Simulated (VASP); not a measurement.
Here is the system:

```
PbF2
1.0
    4.16890     0.00000     0.00000
   -2.08445     3.61037     0.00000
    0.00000     0.00000    25.09984
F Pb
6 3
Direct
  0.66667   0.33333   0.33048
  0.33333   0.66667   0.46610
  0.00000   0.00000   0.39829
  0.00000   0.00000   0.60171
  0.66667   0.33333   0.53390
  0.33333   0.66667   0.66952
  0.33333   0.66667   0.36439
  0.00000   0.00000   0.50000
  0.66667   0.33333   0.63561
```

Calculation: PBEsol GGA, VASP's PBE PAW potentials (set 64) (plane waves; VASP 6.6.1). Settings: PREC = Normal, EDIFF = 1E-5, 450 eV cut-off, 6×6×1 Γ-centred mesh, Gaussian smearing of 0.050 eV, potentials F Pb_d.

The ions are relaxed. What does this cell relax into?

```
PbF2
1.0
    4.16890     0.00000     0.00000
   -2.08445     3.61037     0.00000
    0.00000     0.00000    25.09984
F Pb
6 3
Direct
  0.66667   0.33333   0.33840
  0.33333   0.66667   0.46428
  0.00000   0.00000   0.40137
  0.00000   0.00000   0.59863
  0.66667   0.33333   0.53572
  0.33333   0.66667   0.66160
  0.33333   0.66667   0.36595
  0.00000   0.00000   0.50000
  0.66667   0.33333   0.63405
```

How much energy does the relaxation gain?

The energy (σ→0) changes by -8.2 meV/atom, in 11 ionic steps.

The cell is a thin slab with vacuum, built from PbF2 (fluorite, the β form): (111) face.
